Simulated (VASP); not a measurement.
## Band edges against the vacuum: CdSe(110)

Aim: ionisation energy and electron affinity of CdSe(110), from a slab and a bulk run lined up through core potentials. The cell is generated by rule, not measured, and may not be a known phase.

Method: PBEsol; plane waves and PAW (Cd, Se), in the first sound run; inputs show where later runs differ, in VASP 6.6.1.

### 1. Starting point

It takes space group F-43m (No. 216, cubic). Conventional cell: a = 6.050 Å, b = 6.050 Å, c = 6.050 Å, α = 90.00°, β = 90.00°, γ = 90.00°. Nearest to Cd lie 4 Se at 2.62 Å. Nearest to Se lie 4 Cd at 2.62 Å. Farther neighbours and most contacts between anions are not listed.

Coordinates:

```
Cd Se
1.0
     0.00000    3.02500    3.02500
     3.02500    0.00000    3.02500
     3.02500    3.02500    0.00000
Cd Se
1 1
Direct
  0.00000 0.00000 0.00000
  0.25000 0.25000 0.25000
```

### 2. Relaxing the bulk crystal

First cell and atoms are relaxed at a raised cutoff, so that later runs start from this functional's own cell.

File INCAR:

```
SYSTEM = CdSe
PREC = Accurate
ENCUT = 360
EDIFF = 1E-06
NELM = 120
ISMEAR = 0
SIGMA = 0.03
LREAL = .FALSE.
ALGO = Normal
GGA = PS
NBANDS = 15
LORBIT = 11
LWAVE = .FALSE.
LCHARG = .FALSE.
KPAR = 4
LASPH = .TRUE.
IBRION = 2
NSW = 40
ISIF = 3
EDIFFG = -0.02
POTIM = 0.4
```

File POSCAR:

```
CdSe
1.0
    0.0000000000      3.0250000000      3.0250000000
    3.0250000000      0.0000000000      3.0250000000
    3.0250000000      3.0250000000      0.0000000000
Cd Se
1 1
Direct
    0.0000000000      0.0000000000      0.0000000000
    0.2500000000      0.2500000000      0.2500000000
```

File KPOINTS:

```
Automatic mesh
0
Gamma
5 5 5
0 0 0
```

The projector-augmented-wave data sets are Cd and Se (PBE family, release 64).

The run is started by

```
$ mpirun -np 4 vasp_std
```

Log:

```text
[banner, memory and clock lines left out]
running    4 mpi-ranks, on    1 nodes
 distrk:  each k-point on    1 cores,    4 groups
 distr:  one band on    1 cores,    1 groups

 POSCAR found type information on POSCAR CdSe
 POSCAR found :  2 types and       2 ions
|                                                                             |
|               ----> ADVICE to this user running VASP <----                  |
|                                                                             |
|     You enforced a specific xc type in the INCAR file but a different       |
|     [... a line on the potential file left out ...]
|     I HOPE YOU KNOW WHAT YOU ARE DOING!                                     |
|                                                                             |

 LDA part: xc-table for (Slater+PW92), standard interpolation
 POSCAR, INCAR and KPOINTS ok, starting setup
 FFT: planning ... GRIDC
 FFT: planning ... GRID_SOFT
 FFT: planning ... GRID
 WAVECAR not read
 entering main loop
       N       E                     dE             d eps       ncg     rms          rms(c)
DAV:   1     0.864247927160E+02    0.86425E+02   -0.72850E+03   308   0.800E+02
DAV:   2    -0.333667063265E+01   -0.89761E+02   -0.85209E+02   377   0.230E+02
DAV:   3    -0.652882231972E+01   -0.31922E+01   -0.31891E+01   349   0.457E+01
DAV:   4    -0.654006845635E+01   -0.11246E-01   -0.11246E-01   398   0.270E+00
DAV:   5    -0.654013117515E+01   -0.62719E-04   -0.62719E-04   363   0.177E-01    0.632E+00
DAV:   6    -0.618150399362E+01    0.35863E+00   -0.58440E-01   428   0.104E+01    0.506E+00
DAV:   7    -0.615616953037E+01    0.25334E-01   -0.14437E-01   307   0.269E+00    0.223E+00
DAV:   8    -0.615485033129E+01    0.13192E-02   -0.14532E-02   321   0.157E+00    0.231E-01
DAV:   9    -0.615472434145E+01    0.12599E-03   -0.16016E-03   342   0.573E-01    0.456E-02
DAV:  10    -0.615474222269E+01   -0.17881E-04   -0.17011E-04   342   0.181E-01    0.379E-02
DAV:  11    -0.615476720498E+01   -0.24982E-04   -0.45764E-05   321   0.506E-02    0.155E-02
DAV:  12    -0.615476666752E+01    0.53746E-06   -0.24833E-06   322   0.228E-02
   1 F= -.61547667E+01 E0= -.61547667E+01  d E =-.615477E+01
 curvature:   0.00 expect dE= 0.000E+00 dE for cont linesearch  0.000E+00
 trial: gam= 0.00000 g(F)=  0.100E-45 g(S)=  0.492E-02 ort = 0.000E+00 (trialstep = 0.100E+01)
 search vector abs. value=  0.492E-02
 bond charge predicted
       N       E                     dE             d eps       ncg     rms          rms(c)
DAV:   1    -0.620475536934E+01   -0.49988E-01   -0.90667E-01   321   0.116E+01    0.168E+00
DAV:   2    -0.616211434155E+01    0.42641E-01   -0.94566E-02   321   0.448E+00    0.572E-01
DAV:   3    -0.615756024990E+01    0.45541E-02   -0.10073E-02   356   0.108E+00    0.496E-01
DAV:   4    -0.615700999520E+01    0.55025E-03   -0.84249E-04   307   0.229E-01    0.834E-02
DAV:   5    -0.615698223508E+01    0.27760E-04   -0.13356E-04   370   0.168E-01    0.201E-02
DAV:   6    -0.615698089948E+01    0.13356E-05   -0.24827E-05   307   0.668E-02    0.938E-03
DAV:   7    -0.615698174581E+01   -0.84633E-06   -0.15430E-06   272   0.997E-03
   2 F= -.61569817E+01 E0= -.61569817E+01  d E =-.221508E-02
 trial-energy change:   -0.002215  1 .order   -0.002173   -0.004922    0.000576
 step:   0.8994(harm=  0.8952)  dis= 0.00000  next Energy=    -6.157011 (dE=-0.224E-02)
 reached required accuracy - stopping structural energy minimisation
```

Run time: 8.6 s. Hardware: 4 MPI ranks of Intel Xeon Platinum 8488C (Sapphire Rapids), shared host; peak memory 0.59 GiB; 32 s of CPU time.

Lines that name or quote the potential files are left out of all logs, and their timing lines are given in words.

Parts of OUTCAR (step 2):

```text
ion  position               nearest neighbor table
   1  0.000  0.000  0.000-   2 2.62   2 2.62   2 2.62   2 2.62
   2  0.250  0.250  0.250-   1 2.62   1 2.62   1 2.62   1 2.62

  LATTYP: Found a face centered cubic cell.
 ALAT       =     6.0500000000

 Subroutine GETGRP returns: Found 24 space group operations
 (whereof 24 operations were pure point group operations)

The static configuration has the point symmetry T_d .

 Found     10 irreducible k-points:

   k-points           NKPTS =     10   k-points in BZ     NKDIM =     10   number of bands    NBANDS=     15

   dimension x,y,z NGX =    28 NGY =   28 NGZ =   28
   dimension x,y,z NGXF=    56 NGYF=   56 NGZF=   56

   ENCUT  =  360.0 eV  26.46 Ry    5.14 a.u.   6.62  6.62  6.62*2*pi/ulx,y,z

   NELECT =      18.0000    total number of electrons

 k-points in reciprocal lattice and weights: Automatic mesh
   0.00000000  0.00000000  0.00000000       0.008
   0.20000000  0.00000000  0.00000000       0.064
   0.40000000  0.00000000  0.00000000       0.064
   0.20000000  0.20000000  0.00000000       0.048
   0.40000000  0.20000000  0.00000000       0.192
  -0.40000000  0.20000000  0.00000000       0.192
  -0.20000000  0.20000000  0.00000000       0.096
   0.40000000  0.40000000  0.00000000       0.048
  -0.40000000  0.40000000  0.00000000       0.096
  -0.40000000  0.40000000  0.20000000       0.192

 average (electrostatic) potential at core
       1 -39.8744       2 -56.4157

 E-fermi :   0.9740

 k-point     1 :       0.0000    0.0000    0.0000
  band No.  band energies     occupation
    ...
      5      -6.7133      2.00000
      6      -6.7133      2.00000
      7       0.8185      2.00000
      8       0.8185      2.00000
      9       0.8185      2.00000
     10       1.2896      0.00000
     11       6.6620      0.00000
     12       6.6620      0.00000
     13       6.6620      0.00000
     14      10.4007      0.00000
    ...

 k-point     2 :       0.2000    0.0000    0.0000
  band No.  band energies     occupation
    ...
      5      -6.7139      2.00000
      6      -6.7139      2.00000
      7      -1.3262      2.00000
      8       0.5284      2.00000
      9       0.5284      2.00000
     10       2.8244      0.00000
     11       6.4646      0.00000
     12       7.0811      0.00000
     13       7.0811      0.00000
     14      10.7793      0.00000
    ...

 k-point     3 :       0.4000    0.0000    0.0000
  band No.  band energies     occupation
    ...
      5      -6.6951      2.00000
      6      -6.5484      2.00000
      7      -3.2873      2.00000
      8       0.1224      2.00000
      9       0.1224      2.00000
     10       3.1115      0.00000
     11       7.2056      0.00000
     12       7.2056      0.00000
     13       7.7659      0.00000
     14      10.4895      0.00000
    ...

  Total       -0.0341295     -0.0341295     -0.0341295      0.0000000      0.0000000     -0.0000000
  in kB       -0.9712339     -0.9712339     -0.9712339      0.0000000      0.0000000     -0.0000000
  external PRESSURE =      -0.9712339 kB  Pullay stress =       0.0000000 kB

  energy-cutoff  :      360.00
  volume of cell :       56.30
      direct lattice vectors                 reciprocal lattice vectors
    -0.000000000  3.042020813  3.042020813    -0.164364424  0.164364424  0.164364424
     3.042020813  0.000000000  3.042020813     0.164364424 -0.164364424  0.164364424
     3.042020813  3.042020813 -0.000000000     0.164364424  0.164364424 -0.164364424

 POSITION                                       TOTAL-FORCE (eV/Angst)
 -----------------------------------------------------------------------------------
      3.04202      0.00000      3.04202        -0.000000     -0.000000     -0.000000
      1.52101      1.52101      1.52101         0.000000      0.000000      0.000000
 -----------------------------------------------------------------------------------
    total drift:                               -0.000001     -0.000001     -0.000001

  FREE ENERGIE OF THE ION-ELECTRON SYSTEM (eV)
  ---------------------------------------------------
  free  energy   TOTEN  =        -6.1569817458 eV

  energy  without entropy=       -6.1569817458  energy(sigma->0) =       -6.15698175

 reached required accuracy - stopping structural energy minimisation

 total charge
# of ion       s       p       d       tot
------------------------------------------
    1        0.447   0.318   9.537  10.303
    2        1.444   2.380   0.022   3.846
--------------------------------------------------
tot          1.891   2.698   9.559  14.149

[... 3 further parts left out ...]
```

CONTCAR:

```
CdSe
   1.00000000000000
    -0.0000000000000000    3.0420208127973032    3.0420208127973032
     3.0420208127973032    0.0000000000000000    3.0420208127973032
     3.0420208127973032    3.0420208127973032   -0.0000000000000000
  Cd              Se
     1     1
Direct
     0.0000000000000000    1.0000000000000000    0.0000000000000000
     0.2500000000000000    0.2500000000000000    0.2500000000000000
```

The PAW data sets were made with PBE, which is usual practice but a small mismatch for other functionals. The run keeps the 24 symmetry operations of its start, so it cannot find a distortion of lower symmetry.

Step by step:

| step | energy less that of the first step (eV) | largest force (eV/Å) | pressure (GPa) | volume (Å³) |
| --- | --- | --- | --- | --- |
| 1 | 0.0000 | 0.0000 | 0.84 | 55.36 |
| 2 | -0.0022 | 0.0000 | -0.10 | 56.30 |

| conventional cell, symmetrised | before | after | change |
| --- | --- | --- | --- |
| a (Å) | 6.050 | 6.084 | +0.6 % |
| b (Å) | 6.050 | 6.084 | +0.6 % |
| c (Å) | 6.050 | 6.084 | +0.6 % |
| volume (Å³/atom) | 27.68 | 28.15 | +1.7 % |

Final coordinates:

```
Cd Se
1.0
     0.00000    3.04202    3.04202
     3.04202    0.00000    3.04202
     3.04202    3.04202    0.00000
Cd Se
1 1
Direct
  0.00000 0.00000 0.00000
  0.25000 0.25000 0.25000
```

This step gave:

```
electronic cycles   : 19
electrons           : 18
free energy (TOTEN) : -6.157 eV
Fermi energy        : 0.974 eV
```

The run ended after 2 ionic steps, 0.002 eV below its first step, once forces and stress met EDIFFG = -0.02.

### 3. Band edges of the bulk

A static bulk run at the slab's cutoff gives the band edges and the core potentials that tie them to the slab.

File INCAR:

```
SYSTEM = CdSe
PREC = Normal
ENCUT = 320
EDIFF = 1E-06
NELM = 120
ISMEAR = 0
SIGMA = 0.03
LREAL = .FALSE.
ALGO = Normal
GGA = PS
NBANDS = 15
LORBIT = 11
LWAVE = .FALSE.
LCHARG = .FALSE.
KPAR = 4
LASPH = .TRUE.
```

File POSCAR:

```
CdSe
1.0
    0.0000000000      3.0420208128      3.0420208128
    3.0420208128      0.0000000000      3.0420208128
    3.0420208128      3.0420208128      0.0000000000
Cd Se
1 1
Direct
    0.0000000000      0.0000000000      0.0000000000
    0.2500000000      0.2500000000      0.2500000000
```

File KPOINTS:

```
Automatic mesh
0
Gamma
12 12 12
0 0 0
```

The run is started by

```
$ mpirun -np 4 vasp_std
```

Log:

```text
[banner, memory and clock lines left out]
running    4 mpi-ranks, on    1 nodes
 distrk:  each k-point on    1 cores,    4 groups
 distr:  one band on    1 cores,    1 groups

 POSCAR found type information on POSCAR CdSe
 POSCAR found :  2 types and       2 ions
 [... a notice as in an earlier step ...]

 LDA part: xc-table for (Slater+PW92), standard interpolation
 POSCAR, INCAR and KPOINTS ok, starting setup
 FFT: planning ... GRIDC
 FFT: planning ... GRID_SOFT
 FFT: planning ... GRID
 WAVECAR not read
 entering main loop
       N       E                     dE             d eps       ncg     rms          rms(c)
DAV:   1     0.752089411408E+02    0.75209E+02   -0.68491E+03  2272   0.723E+02
DAV:   2    -0.404254041863E+01   -0.79251E+02   -0.76336E+02  2699   0.215E+02
DAV:   3    -0.654729424317E+01   -0.25048E+01   -0.25016E+01  2454   0.398E+01
DAV:   4    -0.655628088470E+01   -0.89866E-02   -0.89864E-02  2909   0.230E+00
DAV:   5    -0.655633301597E+01   -0.52131E-04   -0.52131E-04  2503   0.156E-01    0.614E+00
DAV:   6    -0.620321378370E+01    0.35312E+00   -0.57724E-01  3077   0.991E+00    0.494E+00
DAV:   7    -0.617831343008E+01    0.24900E-01   -0.13305E-01  2405   0.255E+00    0.219E+00
DAV:   8    -0.617671305147E+01    0.16004E-02   -0.13079E-02  2517   0.144E+00    0.219E-01
DAV:   9    -0.617659084361E+01    0.12221E-03   -0.14338E-03  2650   0.521E-01    0.427E-02
DAV:  10    -0.617660974984E+01   -0.18906E-04   -0.14994E-04  2531   0.164E-01    0.370E-02
DAV:  11    -0.617663309195E+01   -0.23342E-04   -0.41353E-05  2412   0.470E-02    0.148E-02
DAV:  12    -0.617663256732E+01    0.52464E-06   -0.19670E-06  2123   0.193E-02
   1 F= -.61766326E+01 E0= -.61766326E+01  d E =-.120217E-14
```

Wall time 7 s (4 MPI ranks); peak memory 0.57 GiB; 26 s of CPU time.

OUTCAR, selected parts (step 3):

```text
  LATTYP: Found a face centered cubic cell.
 ALAT       =     6.0840416256

The static configuration has the point symmetry T_d .

 Found     72 irreducible k-points:

   k-points           NKPTS =     72   k-points in BZ     NKDIM =     72   number of bands    NBANDS=     15

   dimension x,y,z NGX =    20 NGY =   20 NGZ =   20
   dimension x,y,z NGXF=    40 NGYF=   40 NGZF=   40

   ENCUT  =  320.0 eV  23.52 Ry    4.85 a.u.   6.27  6.27  6.27*2*pi/ulx,y,z

   NELECT =      18.0000    total number of electrons

 E-fermi :   0.9547

 k-point     1 :       0.0000    0.0000    0.0000
  band No.  band energies     occupation
    ...
      5      -6.7028      2.00000
      6      -6.7028      2.00000
      7       0.8080      2.00000
      8       0.8080      2.00000
      9       0.8080      2.00000
     10       1.2836      0.00000
     11       6.6589      0.00000
     12       6.6589      0.00000
     13       6.6589      0.00000
     14      10.3943      0.00000
    ...

 k-point     2 :       0.0833    0.0000    0.0000
  band No.  band energies     occupation
    ...
      5      -6.7034      2.00000
      6      -6.7034      2.00000
      7       0.0457      2.00000
      8       0.7487      2.00000
      9       0.7487      2.00000
     10       1.9538      0.00000
     11       6.5250      0.00000
     12       6.7570      0.00000
     13       6.7570      0.00000
     14      10.8106      0.00000
    ...

  Total        0.0574024      0.0574024      0.0574024      0.0000000     -0.0000000      0.0000000
  in kB        1.6335199      1.6335199      1.6335199      0.0000000     -0.0000000      0.0000000
  external PRESSURE =       1.6335199 kB  Pullay stress =       0.0000000 kB

  energy-cutoff  :      320.00
  volume of cell :       56.30
      direct lattice vectors                 reciprocal lattice vectors
     0.000000000  3.042020813  3.042020813    -0.164364424  0.164364424  0.164364424
     3.042020813  0.000000000  3.042020813     0.164364424 -0.164364424  0.164364424
     3.042020813  3.042020813  0.000000000     0.164364424  0.164364424 -0.164364424

 POSITION                                       TOTAL-FORCE (eV/Angst)
 -----------------------------------------------------------------------------------
      0.00000      0.00000      0.00000        -0.000000     -0.000000     -0.000000
      1.52101      1.52101      1.52101         0.000000      0.000000      0.000000
 -----------------------------------------------------------------------------------
    total drift:                               -0.000012     -0.000012     -0.000012

  FREE ENERGIE OF THE ION-ELECTRON SYSTEM (eV)
  ---------------------------------------------------
  free  energy   TOTEN  =        -6.1766325673 eV

  energy  without entropy=       -6.1766325673  energy(sigma->0) =       -6.17663257

 total charge
# of ion       s       p       d       tot
------------------------------------------
    1        0.450   0.318   9.525  10.293
    2        1.446   2.373   0.023   3.842
--------------------------------------------------
tot          1.896   2.691   9.548  14.135

[... 1 part as in an earlier step ...]

[... 7 further parts left out ...]
```

The gap is read on the k-mesh alone, so it is an upper bound where the band edges lie off the mesh.

This step gave:

```
electronic cycles              : 12
free energy (TOTEN)            : -6.177 eV
Fermi energy                   : 0.9547 eV
metallic                       : no
gap on the k-mesh              : 0.4756 eV
least direct gap on the k-mesh : 0.4756 eV
```

[end of part 1 of 3]

[Lines on the potential files, build, host, timing and source positions are cut from VASP's logs without a mark.]

[Logs are printed without paths, hosts, clocks, repeated set-up lines and the standing remarks that a program may print on its own settings, such as how far it seeks lower states.]

[Hosts, paths, dates, database ids (printed as entryN), source tags and the programs' standing remarks are cut or masked in the printed files.]

[Runs that stopped without an error message from VASP are left out.]

[In band tables of VASP the shares of atoms and orbitals are scaled to a sum of 1 inside the atoms' spheres.]
